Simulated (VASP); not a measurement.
These are modified Becke-Johnson potential (mBJ), VASP's PBE PAW potentials (set 64) (plane waves; VASP 6.6.1) values and carry that method's errors.

A VASP calculation is set up with these files.

**POSCAR**
```
SnO
4.4508430
  0.8421496142   0.0000000000   0.0000000000
  0.0000000000   0.8421496142   0.0000000000
  0.0000000000   0.0000000000   0.9999999700
Sn O
2 2
Cart
  0.4210748071   0.0000000000   0.7395498771
  0.0000000000   0.4210748071   0.2604500929
  0.4210748071   0.4210748071   0.0000000000
  0.0000000000   0.0000000000   0.0000000000
```

**KPOINTS**
```
kpoints
0
gamma
7 7 5
```

KPOINTS_OPT:
```
k-points along high-symmetry lines
11
Line-mode
Reciprocal
  0.000000   0.000000   0.000000 ! GAMMA
  0.000000   0.500000   0.000000 ! X

  0.000000   0.500000   0.000000 ! X
  0.500000   0.500000   0.000000 ! M

  0.500000   0.500000   0.000000 ! M
  0.000000   0.000000   0.000000 ! GAMMA

  0.000000   0.000000   0.000000 ! GAMMA
  0.000000   0.000000   0.500000 ! Z

  0.000000   0.000000   0.500000 ! Z
  0.000000   0.500000   0.500000 ! R

  0.000000   0.500000   0.500000 ! R
  0.500000   0.500000   0.500000 ! A

  0.500000   0.500000   0.500000 ! A
  0.000000   0.000000   0.500000 ! Z

  0.000000   0.500000   0.000000 ! X
  0.000000   0.500000   0.500000 ! R

  0.500000   0.500000   0.000000 ! M
  0.500000   0.500000   0.500000 ! A
```

INCAR:
```
ALGO = Normal
EDIFF = 1E-6
ENCUT = 520
ISIF = 0
ISMEAR = 0
LASPH = .True.
LCHARG = .False.
LMAXMIX = 4
LMIXTAU = .True.
LREAL = .False.
LWAVE = .False.
METAGGA = MBJ
NELM = 200
PREC = Accurate
SIGMA = 0.05
SYSTEM = SnO
```

POTCAR, in this order: Sn_d O (PBE.64 set). Program: vasp_std. Read from the step before: WAVECAR.

Output of the run:

### OSZICAR
```
       N       E                     dE             d eps       ncg     rms          rms(c)
DAV:   1     0.597267800091E+03    0.59727E+03   -0.38630E+00  1832   0.197E+01    0.163E+00
DAV:   2     0.596882375282E+03   -0.38542E+00   -0.37127E+00  1640   0.214E+01    0.256E+00
DAV:   3     0.596674458724E+03   -0.20792E+00   -0.26173E-01  1888   0.396E+00    0.288E+00
DAV:   4     0.596963089369E+03    0.28863E+00   -0.32166E-01  1904   0.382E+00    0.304E+00
DAV:   5     0.598173172254E+03    0.12101E+01   -0.40790E-01  1504   0.423E+00    0.194E+00
DAV:   6     0.598839469345E+03    0.66630E+00   -0.10670E-01  1688   0.330E+00    0.153E+00
DAV:   7     0.598927851818E+03    0.88382E-01   -0.17368E-02  1592   0.131E+00    0.144E+00
DAV:   8     0.599525874153E+03    0.59802E+00   -0.42551E-02  1736   0.223E+00    0.892E-01
DAV:   9     0.599517844548E+03   -0.80296E-02   -0.44640E-03  1696   0.704E-01    0.763E-01
DAV:  10     0.599519882097E+03    0.20375E-02   -0.20995E-04  2320   0.108E-01    0.755E-01
DAV:  11     0.599651379914E+03    0.13150E+00   -0.11856E-02  1728   0.104E+00    0.431E-01
DAV:  12     0.599643792311E+03   -0.75876E-02   -0.51392E-03  1672   0.725E-01    0.354E-01
DAV:  13     0.599820459060E+03    0.17667E+00   -0.10656E-02  1984   0.115E+00    0.218E-01
DAV:  14     0.599819259978E+03   -0.11991E-02   -0.22677E-03  1832   0.370E-01    0.249E-01
DAV:  15     0.599778271369E+03   -0.40989E-01   -0.52224E-04  1568   0.235E-01    0.217E-01
DAV:  16     0.599776059264E+03   -0.22121E-02   -0.69937E-05  1728   0.668E-02    0.224E-01
DAV:  17     0.599750259214E+03   -0.25800E-01   -0.12389E-04  1864   0.112E-01    0.228E-01
DAV:  18     0.599760563796E+03    0.10305E-01   -0.21162E-05  1728   0.478E-02    0.240E-01
DAV:  19     0.599761379019E+03    0.81522E-03   -0.96686E-07   872   0.129E-02    0.235E-01
DAV:  20     0.599754040581E+03   -0.73384E-02   -0.96788E-05  1728   0.897E-02    0.177E-01
DAV:  21     0.599728680600E+03   -0.25360E-01   -0.15060E-04  1944   0.127E-01    0.109E-01
DAV:  22     0.599718374793E+03   -0.10306E-01   -0.35510E-05  2256   0.666E-02    0.737E-02
DAV:  23     0.599709290100E+03   -0.90847E-02   -0.23783E-05  2024   0.569E-02    0.380E-02
DAV:  24     0.599704819990E+03   -0.44701E-02   -0.13891E-05  1784   0.350E-02    0.151E-02
DAV:  25     0.599702669100E+03   -0.21509E-02   -0.61001E-06  1720   0.204E-02    0.537E-03
DAV:  26     0.599699599785E+03   -0.30693E-02   -0.11309E-06   864   0.101E-02    0.258E-03
DAV:  27     0.599699896580E+03    0.29680E-03   -0.87222E-07   984   0.729E-03    0.162E-03
DAV:  28     0.599699360245E+03   -0.53634E-03   -0.17096E-07   752   0.400E-03    0.905E-04
DAV:  29     0.599698650156E+03   -0.71009E-03   -0.65086E-08   736   0.353E-03    0.207E-04
DAV:  30     0.599698670070E+03    0.19914E-04   -0.44998E-08   744   0.223E-03    0.375E-04
DAV:  31     0.599698605668E+03   -0.64402E-04   -0.15897E-08   728   0.133E-03    0.313E-04
DAV:  32     0.599698424703E+03   -0.18096E-03   -0.11691E-08   744   0.104E-03    0.133E-04
DAV:  33     0.599698445545E+03    0.20842E-04   -0.61963E-09   728   0.820E-04    0.939E-05
DAV:  34     0.599698442583E+03   -0.29625E-05   -0.26490E-09   720   0.466E-04    0.139E-04
DAV:  35     0.599698409997E+03   -0.32585E-04   -0.24726E-09   720   0.446E-04    0.482E-05
DAV:  36     0.599698411088E+03    0.10909E-05   -0.12166E-09   720   0.297E-04    0.384E-05
DAV:  37     0.599698408091E+03   -0.29975E-05   -0.77044E-10   720   0.208E-04    0.356E-05
DAV:  38     0.599698418570E+03    0.10480E-04   -0.50552E-10   720   0.247E-04    0.220E-05
DAV:  39     0.599698412960E+03   -0.56103E-05   -0.33125E-10   720   0.135E-04    0.111E-05
DAV:  40     0.599698413912E+03    0.95172E-06   -0.18423E-10   720   0.117E-04
   1 F= 0.59969841E+03 E0= 0.59969876E+03  d E =-.690774E-03
       N       E                     dE             ncg
       N       E                     dE             ncg
       N       E                     dE             ncg
       N       E                     dE             ncg
```

**OUTCAR**
```
------------------------ aborting loop because EDIFF is reached ----------------------------------------
  volume of cell :       62.53
      direct lattice vectors                 reciprocal lattice vectors
     3.748275715  0.000000000  0.000000000     0.266789339  0.000000000  0.000000000
     0.000000000  3.748275715  0.000000000     0.000000000  0.266789339  0.000000000
     0.000000000  0.000000000  4.450842866     0.000000000  0.000000000  0.224676546
 POSITION                                       TOTAL-FORCE (eV/Angst)
 -----------------------------------------------------------------------------------
      1.87414      0.00000      3.29162        -0.000000      0.000000     -7.405604
      0.00000      1.87414      1.15922         0.000000      0.000000      7.405604
      1.87414      1.87414      0.00000         0.000000     -0.000000     -0.000000
      0.00000      0.00000      0.00000         0.000000      0.000000     -0.000000
 -----------------------------------------------------------------------------------
    total drift:                                0.000000      0.000000      0.000000
  FREE ENERGIE OF THE ION-ELECTRON SYSTEM (eV)
  ---------------------------------------------------
  free  energy   TOTEN  =       599.6984139116 eV

  energy  without entropy=      599.6991046860  energy(sigma->0) =      599.69875930

     CMBJ =    1.0000

     CMBJA=   -0.0120

     CMBJB=    1.0230

     CMBJE=    0.5000

    CMBJ =    1.2989
```
(Selected blocks of OUTCAR.)

### OUTCAR
```
 val. band max:        9.2999757808   @ k =   0.0000   0.0000   0.2000

 cond. band min:       9.3011788511   @ k =   0.1429   0.0000   0.0000


 Fermi energy:         9.3007780512

 k-point     1 :       0.0000    0.0000    0.0000
  band No.  band energies     occupation
      1     -13.9498      2.00000
      2     -13.3510      2.00000
      3     -13.3502      2.00000
      4     -13.3502      2.00000
      5     -13.2442      2.00000
      6     -13.2038      2.00000
      7     -13.1904      2.00000
      8     -13.1904      2.00000
      9     -13.1671      2.00000
     10     -13.1591      2.00000
     11     -12.7015      2.00000
     12     -10.1099      2.00000
     13       1.4476      2.00000
     14       1.7513      2.00000
     15       2.2186      2.00000
     16       2.2186      2.00000
     17       4.9486      2.00000
     18       5.2927      2.00000
     19       5.2927      2.00000
     20       9.5439      0.00000
     21      12.5460      0.00000
     22      13.4818      0.00000
     23      13.4818      0.00000
     24      15.3510      0.00000

 k-point     2 :       0.1429    0.0000    0.0000
  band No.  band energies     occupation
      1     -13.9361      2.00000
      2     -13.3864      2.00000
      3     -13.3483      2.00000
      4     -13.3418      2.00000
      5     -13.3304      2.00000
      6     -13.2431      2.00000
      7     -13.1978      2.00000
      8     -13.1952      2.00000
      9     -13.1665      2.00000
     10     -13.1185      2.00000
     11     -12.4754      2.00000
     12     -10.2016      2.00000
     13       1.2805      2.00000
     14       1.8325      2.00000
     15       2.3536      2.00000
     16       2.4179      2.00000
     17       4.7082      2.00000
     18       5.1159      2.00000
     19       5.1246      2.00000
     20       9.3012      0.99096
     21      12.5566      0.00000
     22      13.0512      0.00000
     23      13.6337      0.00000
     24      15.8291      0.00000
...
```

mBJ is a potential without an energy functional, so only the levels count. Unless said otherwise, spin-orbit coupling is left out, though it shifts the bands of the heavy elements here.

The compound is SnO in the litharge structure. This cell is one point of a volume scan, at 0.91 of the reference volume. Compressed like this, it comes out metallic: the "val. band max" and "cond. band min" lines only give the mesh levels next to the Fermi energy, both in the partly filled band 20, and their distance is no band gap.
